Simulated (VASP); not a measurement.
# Zn2SeS (P4/mmm) in VASP: a series of runs

Runs on Zn2SeS. Level: PBE. Tasks: single point, relaxation of cell and atoms.

Program: VASP 6.6.1. These are calculated values, not measurements. Logs are shortened: lines on timing, memory, paths and dates and some standing lists are left out, and cuts for length are marked.

## 1. The cell of the first run

The structure is tetragonal, space group P4/mmm (No. 123). The conventional cell has a = 3.662 Å, b = 3.662 Å, c = 3.954 Å, α = 90.00°, β = 90.00°, γ = 90.00°. Zn (site symmetry 4/mmm) has 2 Zn at 1.98 Å and 4 S at 2.59 Å within 2.6 Å. Within 2.6 Å of Zn (site symmetry 4/mmm) lie 2 Zn at 1.98 Å and 4 Se at 2.59 Å. Se (site symmetry 4/mmm) has 2 S at 1.98 Å and 4 Zn at 2.59 Å within 2.6 Å. S (site symmetry 4/mmm) has 2 Se at 1.98 Å and 4 Zn at 2.59 Å within 2.6 Å.

The cell was generated, and may not be a known phase.

## 2. Single point, PBE

Input file INCAR:

```
PREC = Accurate
ENCUT = 500
EDIFF = 1E-6
ISMEAR = 0
SIGMA = 0.1
LREAL = False
LASPH = True
NELM = 120
ALGO = Normal
ISIF = 2
LWAVE = False
LCHARG = True
GGA = PE
LELF = True
LVHAR = True
NBANDS = 26
GGA_COMPAT = False
```

Input file KPOINTS:

```
regular mesh
0
Gamma
  6 6 4
```

Input file POSCAR:

```
Zn2SeS
1.0
    3.6623102600      0.0000000000      0.0000000000
    0.0000000000      3.6623102600      0.0000000000
    0.0000000000      0.0000000000      3.9535603500
Zn Se S
2 1 1
Direct
    0.5000000000      0.5000000000      0.5000000000
    0.5000000000      0.5000000000      0.0000000000
    0.0000000000      0.0000000000      0.0000000000
    0.0000000000      0.0000000000      0.5000000000
```

Potentials or basis: VASP PAW PBE potentials, release 64 (Zn, Se, S).

Run with:

```console
$ cat potpaw_PBE.64/Zn/POTCAR potpaw_PBE.64/Se/POTCAR potpaw_PBE.64/S/POTCAR > POTCAR
$ mpirun -np 1 vasp_std > vasp.out
```

OUTCAR:

```text
PREC = Accurate
   ENCUT = 500
   EDIFF = 1E-6
   ISMEAR = 0
   LREAL = False
   LASPH = True
   NELM = 120
   ISIF = 2
   GGA = PE

 ion  position               nearest neighbor table
   1  0.500  0.500  0.500-   2 1.98   2 1.98   4 2.59   4 2.59   4 2.59   4 2.59
   2  0.500  0.500  0.000-   1 1.98   1 1.98   3 2.59   3 2.59   3 2.59   3 2.59
   3  0.000  0.000  0.000-   4 1.98   4 1.98   2 2.59   2 2.59   2 2.59   2 2.59
   4  0.000  0.000  0.500-   3 1.98   3 1.98   1 2.59   1 2.59   1 2.59   1 2.59

  LATTYP: Found a simple tetragonal cell.
 ALAT       =     3.6623102600
 C/A-ratio  =     1.0795263288

  Lattice vectors:

 A1 = (   3.6623102600,   0.0000000000,   0.0000000000)
 A2 = (   0.0000000000,   3.6623102600,   0.0000000000)
 A3 = (   0.0000000000,   0.0000000000,   3.9535603500)

Analysis of symmetry for initial positions (statically):
=====================================================================
 Subroutine PRICEL returns:
 Original cell was already a primitive cell.

 Routine SETGRP: Setting up the symmetry group for a
 simple tetragonal supercell.

 Subroutine GETGRP returns: Found 16 space group operations
 (whereof 16 operations were pure point group operations)
 out of a pool of 16 trial point group operations.

The static configuration has the point symmetry D_4h.

Analysis of symmetry for dynamics (positions and initial velocities):
=====================================================================
 Subroutine PRICEL returns:
 Original cell was already a primitive cell.

 Routine SETGRP: Setting up the symmetry group for a
 simple tetragonal supercell.

 Subroutine GETGRP returns: Found 16 space group operations
 (whereof 16 operations were pure point group operations)
 out of a pool of 16 trial point group operations.

The dynamic configuration has the point symmetry D_4h.

 Subroutine INISYM returns: Found 16 space group operations
 (whereof 16 operations are pure point group operations),
 and found     1 'primitive' translations

----------------------------------------------------------------------------------------

                                     Primitive cell

  volume of cell :      53.0272

  direct lattice vectors                    reciprocal lattice vectors
     3.662310260  0.000000000  0.000000000     0.273051688  0.000000000  0.000000000
     0.000000000  3.662310260  0.000000000     0.000000000  0.273051688  0.000000000
     0.000000000  0.000000000  3.953560350     0.000000000  0.000000000  0.252936571

  length of vectors
     3.662310260  3.662310260  3.953560350     0.273051688  0.273051688  0.252936571

  position of ions in fractional coordinates (direct lattice)
     0.500000000  0.500000000  0.500000000
     0.500000000  0.500000000  0.000000000
     0.000000000  0.000000000  0.000000000
     0.000000000  0.000000000  0.500000000

  ion indices of the primitive-cell ions
   primitive index   ion index
                 1           1
                 2           2
                 3           3
                 4           4

----------------------------------------------------------------------------------------

 KPOINTS: regular mesh

Automatic generation of k-mesh.
 Grid dimensions read from file:
 generate k-points for:    6    6    4

 Generating k-lattice:

  Cartesian coordinates                     Fractional coordinates (reciprocal lattice)
     0.045508615  0.000000000  0.000000000     0.166666667  0.000000000  0.000000000
     0.000000000  0.045508615  0.000000000     0.000000000  0.166666667  0.000000000
     0.000000000  0.000000000  0.063234143     0.000000000  0.000000000  0.250000000

  Length of vectors
     0.045508615  0.045508615  0.063234143

  Shift w.r.t. Gamma in fractional coordinates (k-lattice)
     0.000000000  0.000000000  0.000000000

 Subroutine IBZKPT returns following result:
 ===========================================

 Found     30 irreducible k-points:

 Following reciprocal coordinates:
            Coordinates               Weight
  0.000000  0.000000  0.000000      1.000000
  0.166667  0.000000  0.000000      4.000000
  0.333333  0.000000  0.000000      4.000000
  0.500000  0.000000  0.000000      2.000000
  0.166667  0.166667  0.000000      4.000000
  0.333333  0.166667  0.000000      8.000000
[... 16 lines left out ...]
  0.333333  0.000000  0.500000      4.000000
  0.500000  0.000000  0.500000      2.000000
 [... further k-points ...]
   k-points           NKPTS =     30   k-points in BZ     NKDIM =     30   number of bands    NBANDS=     26
   number of dos      NEDOS =    301   number of ions     NIONS =      4
   total plane-waves  NPLWV =  23520
   dimension x,y,z NGX =    28 NGY =   28 NGZ =   30
   dimension x,y,z NGXF=    56 NGYF=   56 NGZF=   60
   ions per type =               2   1   1
   NGX,Y,Z   is equivalent  to a cutoff of  12.71, 12.71, 12.61 a.u.
   NGXF,Y,Z  is equivalent  to a cutoff of  25.42, 25.42, 25.23 a.u.
 SYSTEM =  unknown system
   PREC   = accura    normal or accurate (medium, high low for compatibility)
   ISTART =      0    job   : 0-new  1-cont  2-samecut
   ICHARG =      2    charge: 1-file 2-atom 10-const
   ISPIN  =      1    spin polarized calculation?
   LNONCOLLINEAR =      F non collinear calculations
   LSORBIT =      F    spin-orbit coupling
   LASPH  =      T    aspherical Exc in radial PAW
   ENCUT  =  500.0 eV  36.75 Ry    6.06 a.u.   6.68  6.68  7.21*2*pi/ulx,y,z
   NELM   =    120;   NELMIN=  2; NELMDL= -5     # of ELM steps
   EDIFF  = 0.1E-05   stopping-criterion for ELM
   LREAL  =      F    real-space projection
[... 7 lines left out ...]
   TEBEG  =    0.0;   TEEND  =   0.0 temperature during run
   PSTRESS=    0.0 pullay stress
   NELECT =      36.0000    total number of electrons
   NUPDOWN=      -1.0000    fix difference up-down
   EMIN   =  10.00;   EMAX   =-10.00  energy-range for DOS
   EFERMI =   0.00;   METHOD = LEGACY
   ISMEAR =     0;   SIGMA  =   0.10  broadening in eV -4-tet -1-fermi 0-gaus
   EFERMI_NEDOS =   21; number of points for ismear=-14 and -15
   IALGO  =     38    algorithm
   IMIX   =      4    mixing-type and parameters
     AMIX     =   0.40;   BMIX     =  1.00
     AMIX_MAG =   1.60;   BMIX_MAG =  1.00
  volume/ion in A,a.u.               =      13.26        89.46
  Fermi-wavevector in a.u.,A,eV,Ry     =   1.438830  2.718994 28.167209  2.070231
  Thomas-Fermi vector in A             =   2.557753
   LORBIT       =      0    0 simple, 1 ext, 2 COOP (PROOUT), +10 PAW based schemes
   GGA     = PE    functional components
   LHFCALC =     F    Hartree Fock is set to
   AEXX    =    0.0000 exact exchange contribution
   IVDW    =     0    specifies the selected vdW correction
   LEPSILON=     F    determine dielectric tensor
   LRPA    =     F    only Hartree local field effects (RPA)
 non-spin polarized calculation
 Gauss-broadening in eV      SIGMA  =   0.10
  energy-cutoff  :      500.00
  volume of cell :       53.03
 maximum number of plane-waves:      1372
 NGX is ok and might be reduce to    28
   NGX = 13   NGY = 13   NGZ = 15

 number of electron      35.9999996 magnetization

 Free energy of the ion-electron system (eV)
  ---------------------------------------------------
  ext. energy  EPLUGINS =         0.00000000
  ---------------------------------------------------
  free energy    TOTEN  =        -2.39646614 eV

  energy without entropy =       -2.39023202  energy(sigma->0) =       -2.39334908

 E-fermi :   7.6900     XC(G=0): -12.0744

 val. band max:        7.6892691634   @ k =   0.1667   0.1667   0.0000
 cond. band min:       7.7898848978   @ k =   0.5000   0.0000   0.5000
 fundamental gap:      0.1006157343
 Fermi energy:         7.6900362834

 k-point     1 :       0.0000    0.0000    0.0000
  band No.  band energies     occupation
      1     -11.9557      2.00000
      2      -3.4360      2.00000
      3      -3.0288      2.00000
      4      -2.6662      2.00000
      5      -1.6645      2.00000
      6      -1.6645      2.00000
[... 18 lines left out ...]
     25      15.0155      0.00000
     26      16.3625      0.00000

 k-point     2 :       0.1667    0.0000    0.0000
  band No.  band energies     occupation
      1     -11.8466      2.00000
      2      -3.4513      2.00000
      3      -3.0705      2.00000
      4      -2.4876      2.00000
      5      -1.6587      2.00000
      6      -1.5741      2.00000
[... 18 lines left out ...]
     25      15.6355      0.00000
     26      18.3146      0.00000

 k-point     3 :       0.3333    0.0000    0.0000
  band No.  band energies     occupation
      1     -11.6084      2.00000
      2      -3.4804      2.00000
      3      -3.3120      2.00000
      4      -2.2504      2.00000
      5      -2.0070      2.00000
      6      -1.6469      2.00000
[... 18 lines left out ...]
     25      16.4108      0.00000
     26      17.9650      0.00000

 k-point     4 :       0.5000    0.0000    0.0000
  band No.  band energies     occupation
      1     -11.4770      2.00000
      2      -3.6052      2.00000
      3      -3.4943      2.00000
      4      -2.5233      2.00000
      5      -1.7127      2.00000
      6      -1.6410      2.00000
[... 18 lines left out ...]
     25      17.1548      0.00000
     26      17.4617      0.00000

 k-point     5 :       0.1667    0.1667    0.0000
  band No.  band energies     occupation
      1     -11.7466      2.00000
      2      -3.4341      2.00000
      3      -3.1013      2.00000
      4      -2.3408      2.00000
      5      -1.6920      2.00000
      6      -1.5011      2.00000
[... 18 lines left out ...]
     25      16.4012      0.00000
     26      17.9063      0.00000

 k-point     6 :       0.3333    0.1667    0.0000
  band No.  band energies     occupation
      1     -11.5301      2.00000
      2      -3.4038      2.00000
      3      -3.2537      2.00000
      4      -2.1588      2.00000
      5      -1.9798      2.00000
      6      -1.6909      2.00000
[... 427 lines left out ...]
 k-point    21 :       0.0000    0.0000    0.5000
  band No.  band energies     occupation
      1      -9.8140      2.00000
      2      -9.5431      2.00000
      3      -1.0747      2.00000
      4      -0.8523      2.00000
      5      -0.7977      2.00000
      6      -0.7977      2.00000
[... 18 lines left out ...]
     25      16.9054      0.00000
     26      16.9054      0.00000

 k-point    22 :       0.1667    0.0000    0.5000
  band No.  band energies     occupation
      1      -9.7048      2.00000
      2      -9.4479      2.00000
      3      -1.0753      2.00000
      4      -0.8617      2.00000
      5      -0.8097      2.00000
      6      -0.7869      2.00000
[... 18 lines left out ...]
     25      15.8215      0.00000
     26      15.9506      0.00000

 k-point    23 :       0.3333    0.0000    0.5000
  band No.  band energies     occupation
      1      -9.4667      2.00000
      2      -9.2425      2.00000
      3      -1.1311      2.00000
      4      -0.9234      2.00000
      5      -0.9088      2.00000
      6      -0.8072      2.00000
[... 18 lines left out ...]
     25      16.7643      0.00000
     26      17.1138      0.00000

 k-point    24 :       0.5000    0.0000    0.5000
  band No.  band energies     occupation
      1      -9.3356      2.00000
      2      -9.1308      2.00000
      3      -1.3464      2.00000
      4      -1.0275      2.00000
      5      -0.9928      2.00000
      6      -0.8328      2.00000
[... 18 lines left out ...]
     25      18.8771      0.00000
     26      19.5720      0.00000

 [... further k-points ...]

------------------------ aborting loop because EDIFF is reached ----------------------------------------

  FORCE on cell =-STRESS in cart. coord.  units (eV):
  Direction    XX          YY          ZZ          XY          YZ          ZX
  --------------------------------------------------------------------------------------
  -------------------------------------------------------------------------------------
  Total        7.8750885      7.8750885     61.5445556      0.0000000      0.0000000      0.0000000
  in kB      237.9399619    237.9399619   1859.5231196      0.0000000      0.0000000      0.0000000
  external PRESSURE =     778.4676811 kB  Pullay stress =       0.0000000 kB

 VOLUME and BASIS-vectors are now :
 -----------------------------------------------------------------------------
  energy-cutoff  :      500.00
  volume of cell :       53.03
      direct lattice vectors                 reciprocal lattice vectors
     3.662310260  0.000000000  0.000000000     0.273051688  0.000000000  0.000000000
     0.000000000  3.662310260  0.000000000     0.000000000  0.273051688  0.000000000
     0.000000000  0.000000000  3.953560350     0.000000000  0.000000000  0.252936571

 POSITION                                       TOTAL-FORCE (eV/Angst)
 -----------------------------------------------------------------------------------
      1.83116      1.83116      1.97678         0.000000      0.000000      0.000000
      1.83116      1.83116      0.00000         0.000000      0.000000      0.000000
      0.00000      0.00000      0.00000         0.000000      0.000000      0.000000
      0.00000      0.00000      1.97678         0.000000      0.000000      0.000000
 -----------------------------------------------------------------------------------
    total drift:                                0.000000      0.000000      0.000000

  FREE ENERGIE OF THE ION-ELECTRON SYSTEM (eV)
  ---------------------------------------------------
  free  energy   TOTEN  =        -2.3964661413 eV

  energy  without entropy=       -2.3902320175  energy(sigma->0) =       -2.39334908
```

Wall time 40 s (1 thread of Intel Xeon (Emerald Rapids), shared host); peak memory 0.18 GiB.

What came out:

```
Free energy            : -2.3965 eV
Pressure               : 77.8 GPa
Band gap on the k mesh : zero (bands 18 and 19 overlap by 1.79 eV)
```

Caveat: the k points lie up to 0.40 Å⁻¹ apart, too coarse for converged energies and pressures of a metal.

## 3. Relaxation of cell and atoms, PBE

Input file INCAR:

```
PREC = Accurate
ENCUT = 500
EDIFF = 1E-7
ISMEAR = 0
SIGMA = 0.1
LREAL = F
LASPH = T
NELM = 120
ALGO = Normal
ISIF = 3
LWAVE = F
LCHARG = F
GGA = PE
IBRION = 2
NSW = 90
EDIFFG = -0.04
GGA_COMPAT = F
NELMIN = 4
```

KPOINTS is that of step 2.

POSCAR is that of step 2.

Potentials or basis: VASP PAW PBE potentials, release 64 (Zn, Se, S).

Run with:

```console
$ cat potpaw_PBE.64/Zn/POTCAR potpaw_PBE.64/Se/POTCAR potpaw_PBE.64/S/POTCAR > POTCAR
$ mpirun -np 1 vasp_std > vasp.out
```

It took 4.5 min on 1 thread of Intel Xeon 8481C, shared host; peak memory 0.19 GiB.

It converged, with:

```yaml
Free_energy: -9.9392 eV
Relaxed_volume: 18.72 Å³/atom
Relaxed_cell: a = 3.744 Å, b = 3.744 Å, c = 5.343 Å, α = 90.00°, β = 90.00°, γ = 90.00°
Space_group_after_relaxing_to_0.1_Å: P4/mmm (No. 123)
Energy_gained_by_relaxing: 1885.7 meV/atom
Ionic_steps: 9
Pressure_after_relaxing: 0.0 GPa
Band_gap_on_the_k_mesh: zero (bands 18 and 19 overlap by 2.89 eV)
```

The path:
```tsv
step	energy change (eV)	largest force (eV/Å)	pressure (GPa)	volume (Å³)
1	0.0000	0.0000	77.83	53.03
2	-5.4674	0.0000	-16.27	110.75
3	-7.4977	0.0000	-2.87	79.56
4	-7.5058	0.0000	-2.45	78.91
5	-7.5110	0.0000	-1.69	77.89
6	-7.5407	0.0000	-0.58	75.83
7	-7.5424	0.0000	-0.25	75.24
8	-7.5424	0.0000	-0.21	75.19
9	-7.5427	0.0000	0.03	74.89
```

Final structure:
```
Zn Se S
1.0
     3.74376    0.00000    0.00000
     0.00000    3.74376    0.00000
     0.00000    0.00000    5.34341
Zn Se S
2 1 1
Direct
  0.50000 0.50000 0.50000
  0.50000 0.50000 0.00000
  0.00000 0.00000 0.00000
  0.00000 0.00000 0.50000
```

Levels at points of the mesh, in eV from the Fermi level:
| k point | band 16 | band 17 | band 18 | band 19 | band 20 | band 21 |
| --- | --- | --- | --- | --- | --- | --- |
| (0.00, 0.00, 0.00) | -3.21 | -1.54 | -1.54 | 1.51 | 1.96 | 2.78 |
| (0.50, 0.00, 0.00) | -2.23 | -0.62 | -0.39 | 1.78 | 2.02 | 2.91 |
| (0.50, 0.50, 0.00) | -4.12 | -3.48 | -3.48 | 1.03 | 1.12 | 3.06 |
| (0.00, 0.00, 0.50) | -2.86 | -2.63 | -2.63 | -2.01 | -1.76 | 5.29 |
| (0.50, 0.00, 0.50) | -1.92 | -1.73 | -1.21 | 1.88 | 2.51 | 3.12 |
| (0.50, 0.50, 0.50) | -4.85 | -3.07 | -2.88 | -2.13 | -1.65 | 6.97 |

Caveat: the k points lie up to 0.29 Å⁻¹ apart in the final cell, too coarse for converged energies and pressures of a metal; the volume moved by over 15 % at a fixed basis, so the end points are rough.

(Continued in part 2 of 2.)

The gap in the log of VASP goes by the Fermi energy; the results here count the filled bands.